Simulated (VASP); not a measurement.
Computed with PBE GGA, VASP's PBE PAW potentials (set 64) (plane waves; VASP).

VASP input:

**KPOINTS**
```
Automatic mesh
0
Gamma
8 8 8
0 0 0
```

POSCAR:
```
SiRu
1.0
  4.7627490000   0.0000000000   0.0000000000
  0.0000000000   4.7627490000   0.0000000000
  0.0000000000   0.0000000000   4.7627490000
Si Ru
4 4
direct
  0.1624200000   0.3375800000   0.6624200000
  0.3375800000   0.6624200000   0.1624200000
  0.6624200000   0.1624200000   0.3375800000
  0.8375800000   0.8375800000   0.8375800000
  0.8705900000   0.6294100000   0.3705900000
  0.6294100000   0.3705900000   0.8705900000
  0.3705900000   0.8705900000   0.6294100000
  0.1294100000   0.1294100000   0.1294100000
```

INCAR:
```
! general
SYSTEM  = SiRu
PREC    = Accurate
ENCUT   = 150
LREAL   = .FALSE.
LASPH   = .TRUE.   ! aspherical one-centre terms

! electronic loop
EDIFF   = 1E-6   ! SCF stop (eV)
NELM    = 100   ! most electronic steps
ALGO    = Normal   ! blocked Davidson
LMAXMIX = 4   ! l cut-off of mixed one-centre charges

! smearing
ISMEAR  = 1   ! Methfessel-Paxton
SIGMA   = 0.5   ! width (eV)

! functional
GGA     = PE   ! PBE

! ions
ISIF    = 2   ! forces and stress, cell fixed

! output
LWAVE   = .FALSE.
LCHARG  = .FALSE.
```

POTCAR, in this order: Si Ru_pv (PBE.64 set). Program: vasp_std.

Output

OUTCAR:
```
 ion  position               nearest neighbor table
   1  0.162  0.338  0.662-   5 2.41   6 2.44   7 2.44   8 2.44   7 2.73   8 2.73   6 2.73   2 2.96
                             2 2.96   3 2.96   4 2.96   3 2.96   4 2.96
   2  0.338  0.662  0.162-   6 2.41   5 2.44   7 2.44   8 2.44   5 2.73   7 2.73   8 2.73   1 2.96
                             1 2.96   3 2.96   3 2.96   4 2.96   4 2.96
   3  0.662  0.162  0.338-   7 2.41   6 2.44   5 2.44   8 2.44   6 2.73   5 2.73   8 2.73   1 2.96
                             4 2.96   2 2.96   2 2.96   1 2.96   4 2.96
   4  0.838  0.838  0.838-   8 2.41   6 2.44   7 2.44   5 2.44   6 2.73   5 2.73   7 2.73   2 2.96
                             3 2.96   1 2.96   3 2.96   1 2.96   2 2.96
   5  0.871  0.629  0.371-   1 2.41   2 2.44   3 2.44   4 2.44   3 2.73   4 2.73   2 2.73   8 2.92
                             6 2.92   6 2.92   8 2.92   7 2.92   7 2.92
   6  0.629  0.371  0.871-   2 2.41   1 2.44   3 2.44   4 2.44   1 2.73   3 2.73   4 2.73   8 2.92
                             5 2.92   5 2.92   7 2.92   7 2.92   8 2.92
   7  0.371  0.871  0.629-   3 2.41   2 2.44   1 2.44   4 2.44   2 2.73   1 2.73   4 2.73   8 2.92
                             8 2.92   5 2.92   6 2.92   6 2.92   5 2.92
   8  0.129  0.129  0.129-   4 2.41   2 2.44   3 2.44   1 2.44   2 2.73   1 2.73   3 2.73   5 2.92
                             6 2.92   7 2.92   7 2.92   5 2.92   6 2.92
  LATTYP: Found a simple cubic cell.
 ALAT       =     4.7627490000
 Subroutine PRICEL returns:
 Original cell was already a primitive cell.
 Subroutine GETGRP returns: Found 12 space group operations
The static configuration has the point symmetry C_3 .
 The point group associated with its full space group is T   .
The dynamic configuration has the point symmetry C_3 .
...
```

File OSZICAR:
```
       N       E                     dE             d eps       ncg     rms          rms(c)
DAV:   1     0.254844762683E+03    0.25484E+03   -0.21873E+04  4982   0.651E+02
DAV:   2    -0.427717303939E+02   -0.29762E+03   -0.28990E+03  4748   0.233E+02
DAV:   3    -0.554867584764E+02   -0.12715E+02   -0.12493E+02  4638   0.403E+01
DAV:   4    -0.556856594756E+02   -0.19890E+00   -0.19842E+00  4531   0.441E+00
DAV:   5    -0.556884923597E+02   -0.28329E-02   -0.28313E-02  4649   0.501E-01    0.696E+01
DAV:   6    -0.469429758040E+02    0.87455E+01   -0.58141E+01  4324   0.370E+01    0.145E+01
DAV:   7    -0.457021185683E+02    0.12409E+01   -0.70561E+00  4292   0.979E+00    0.133E+01
DAV:   8    -0.453672076387E+02    0.33491E+00   -0.13483E+00  4152   0.622E+00    0.895E-01
DAV:   9    -0.453690119897E+02   -0.18044E-02   -0.23402E-02  4747   0.595E-01    0.579E-01
DAV:  10    -0.453687765234E+02    0.23547E-03   -0.46623E-03  4421   0.314E-01    0.890E-02
DAV:  11    -0.453687073936E+02    0.69130E-04   -0.49584E-04  4374   0.849E-02    0.333E-02
DAV:  12    -0.453687019184E+02    0.54752E-05   -0.27917E-05  4243   0.242E-02    0.126E-02
DAV:  13    -0.453687010934E+02    0.82500E-06   -0.18699E-06  2729   0.605E-03
   1 F= -.45368701E+02 E0= -.45391098E+02  d E =0.671895E-01
```

OUTCAR:
```
------------------------ aborting loop because EDIFF is reached ----------------------------------------
  FORCE on cell =-STRESS in cart. coord.  units (eV):
  Direction    XX          YY          ZZ          XY          YZ          ZX
  --------------------------------------------------------------------------------------
  Total     -241.1701138   -241.1701138   -241.1701138      0.0000000      0.0000000      0.0000000
  in kB    -3576.5227116  -3576.5227116  -3576.5227116      0.0000000      0.0000000      0.0000000
  external PRESSURE =   -3576.5227116 kB  Pullay stress =       0.0000000 kB
  volume of cell :      108.04
      direct lattice vectors                 reciprocal lattice vectors
     4.762749000  0.000000000  0.000000000     0.209962776  0.000000000  0.000000000
     0.000000000  4.762749000  0.000000000     0.000000000  0.209962776  0.000000000
     0.000000000  0.000000000  4.762749000     0.000000000  0.000000000  0.209962776
 POSITION                                       TOTAL-FORCE (eV/Angst)
 -----------------------------------------------------------------------------------
      0.77357      1.60781      3.15494         0.042261     -0.042261      0.042261
      1.60781      3.15494      0.77357        -0.042261      0.042261      0.042261
      3.15494      0.77357      1.60781         0.042261      0.042261     -0.042261
      3.98918      3.98918      3.98918        -0.042261     -0.042261     -0.042261
      4.14640      2.99772      1.76503        -0.039402      0.039402     -0.039402
      2.99772      1.76503      4.14640         0.039402     -0.039402     -0.039402
      1.76503      4.14640      2.99772        -0.039402     -0.039402      0.039402
      0.61635      0.61635      0.61635         0.039402      0.039402      0.039402
 -----------------------------------------------------------------------------------
    total drift:                               -0.000007      0.000009      0.000003
  FREE ENERGIE OF THE ION-ELECTRON SYSTEM (eV)
  ---------------------------------------------------
  free  energy   TOTEN  =       -45.3687010934 eV

  energy  without entropy=      -45.4358906017  energy(sigma->0) =      -45.39109760
```
(Selected blocks of OUTCAR.)

At this cut-off the stress carries a Pulay error, which pulls relaxed volumes low.

The structure comes from a computed database's SiRu entry; how it stands against other phases isn't given here. The cell was not relaxed at this level. The run is one of a series of settings (ENCUT = 150, ISMEAR = 1, SIGMA = 0.5, KPOINTS 8×8×8 Γ-centred mesh against the base run), some of them coarse on purpose.
